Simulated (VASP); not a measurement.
Computed with revPBE GGA, VASP's PBE PAW potentials (set 64) (plane waves; VASP).

The input files of a VASP run:

INCAR:
```
SYSTEM = TiN
PREC = Accurate
ENCUT = 520
EDIFF = 1E-7
NELM = 100
ALGO = Normal
LREAL = .FALSE.
LASPH = .TRUE.
ISMEAR = 1
SIGMA = 0.1
GGA = RE
LMAXMIX = 4
LWAVE = .FALSE.
LCHARG = .FALSE.
ISIF = 2
```

### POSCAR
```
TiN
1
    0.0000000000     2.1760120701     2.1760120701
    2.1760120701     0.0000000000     2.1760120701
    2.1760120701     2.1760120701     0.0000000000
Ti N
1 1
Direct
  0.0000000000   0.0000000000   0.0000000000
  0.5000000000   0.5000000000   0.5000000000
```

KPOINTS:
```
Automatic
0
Gamma
 15 15 15
```

POTCAR, in this order: Ti_sv N (PBE.64 set). Program: vasp_std.

Output of the run:

**OSZICAR**
```
       N       E                     dE             d eps       ncg     rms          rms(c)
DAV:   1     0.142837541619E+03    0.14284E+03   -0.88604E+03  2880   0.167E+03
DAV:   2    -0.101590387806E+02   -0.15300E+03   -0.14684E+03  3016   0.414E+02
DAV:   3    -0.233530242009E+02   -0.13194E+02   -0.12859E+02  3568   0.118E+02
DAV:   4    -0.240138301669E+02   -0.66081E+00   -0.65265E+00  4036   0.253E+01
DAV:   5    -0.240299706526E+02   -0.16140E-01   -0.16140E-01  3696   0.358E+00    0.167E+01
DAV:   6    -0.191998116749E+02    0.48302E+01   -0.33850E+01  3584   0.690E+01    0.672E+00
DAV:   7    -0.188433353471E+02    0.35648E+00   -0.41361E+00  3620   0.246E+01    0.416E+00
DAV:   8    -0.188997579570E+02   -0.56423E-01   -0.12557E+00  3340   0.156E+01    0.300E+00
DAV:   9    -0.188038303823E+02    0.95928E-01   -0.25991E-01  3304   0.726E+00    0.109E+00
DAV:  10    -0.187975614001E+02    0.62690E-02   -0.79503E-02  3288   0.400E+00    0.411E-01
DAV:  11    -0.187966429852E+02    0.91841E-03   -0.63737E-03  3460   0.995E-01    0.132E-01
DAV:  12    -0.187965567896E+02    0.86196E-04   -0.11776E-03  3892   0.514E-01    0.458E-02
DAV:  13    -0.187965390207E+02    0.17769E-04   -0.22967E-04  3700   0.204E-01    0.181E-02
DAV:  14    -0.187965368222E+02    0.21985E-05   -0.14475E-05  3336   0.510E-02    0.338E-03
DAV:  15    -0.187965366654E+02    0.15683E-06   -0.14742E-06  3924   0.133E-02    0.157E-03
DAV:  16    -0.187965367411E+02   -0.75778E-07   -0.83519E-08  1760   0.409E-03
   1 F= -.18796537E+02 E0= -.18796684E+02  d E =0.441461E-03
```

OUTCAR:
```
------------------------ aborting loop because EDIFF is reached ----------------------------------------
  FORCE on cell =-STRESS in cart. coord.  units (eV):
  Direction    XX          YY          ZZ          XY          YZ          ZX
  --------------------------------------------------------------------------------------
  Total       -1.7389733     -1.7389733     -1.7389733      0.0000000      0.0000000     -0.0000000
  in kB     -135.2040190   -135.2040190   -135.2040190      0.0000000      0.0000000     -0.0000000
  external PRESSURE =    -135.2040190 kB  Pullay stress =       0.0000000 kB
  volume of cell :       20.61
      direct lattice vectors                 reciprocal lattice vectors
     0.000000000  2.176012070  2.176012070    -0.229778137  0.229778137  0.229778137
     2.176012070  0.000000000  2.176012070     0.229778137 -0.229778137  0.229778137
     2.176012070  2.176012070  0.000000000     0.229778137  0.229778137 -0.229778137
 POSITION                                       TOTAL-FORCE (eV/Angst)
 -----------------------------------------------------------------------------------
      0.00000      0.00000      0.00000         0.000000      0.000000      0.000000
      2.17601      2.17601      2.17601         0.000000      0.000000      0.000000
 -----------------------------------------------------------------------------------
    total drift:                                0.000000     -0.000000     -0.000000
  FREE ENERGIE OF THE ION-ELECTRON SYSTEM (eV)
  ---------------------------------------------------
  free  energy   TOTEN  =       -18.7965367411 eV

  energy  without entropy=      -18.7969782025  energy(sigma->0) =      -18.79668389
```
(Selected blocks of OUTCAR.)

The compound is TiN in the rock salt structure. This cell is one point of a volume scan, at 1.06 of the reference volume. The electron count is odd and the run is not spin-polarised, which forces a metal.
